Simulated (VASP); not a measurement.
Consider the following.

```
CELL_PARAMETERS angstrom
      0.00000     1.99195     1.99195
      1.99195     0.00000     1.99195
      1.99195     1.99195     0.00000
ATOMIC_POSITIONS crystal
  Pd 0.00000 0.00000 0.00000
```

All values below come from PBE GGA, VASP's PBE PAW potentials (set 64) (plane waves; VASP 6.6.1). Run with 300 eV cut-off, 10×10×10 Γ-centred mesh, Gaussian smearing of 0.27 eV, potentials Pd.

At this cut-off the stress carries a Pulay error, which pulls relaxed volumes low. Energy and stress use the plane-wave basis of the starting cell. The run has a spin-polarised start.

### Question
The ions, cell shape and volume are relaxed. Which structure does the run end with?

### Answer

```
CELL_PARAMETERS angstrom
      0.00000     1.97031     1.97031
      1.97031     0.00000     1.97031
      1.97031     1.97031     0.00000
ATOMIC_POSITIONS crystal
  Pd 0.00000 0.00000 0.00000
```
Space group Fm-3m (225), at a tolerance of 0.03 Å. The cell ends with 0.00 μB, on the sites 0.00 μB.

### Question
How do energy and volume change from the first to the last step?

### Answer
The energy (σ→0) changes by -9.3 meV/atom and the volume by -3.2 %, in 3 ionic steps.

The structure comes from a computed database's Pd entry, with its cell scaled before the run, so the changes in energy and volume depend on that starting cell; how it stands against other phases isn't given here. This run relaxes it. Symmetry was kept, so distortions that lower it aren't found. The run is one of a series of settings (EDIFFG = -0.01, IBRION = 2, ISIF = 3, NSW = 50 against the base run), some of them coarse on purpose.
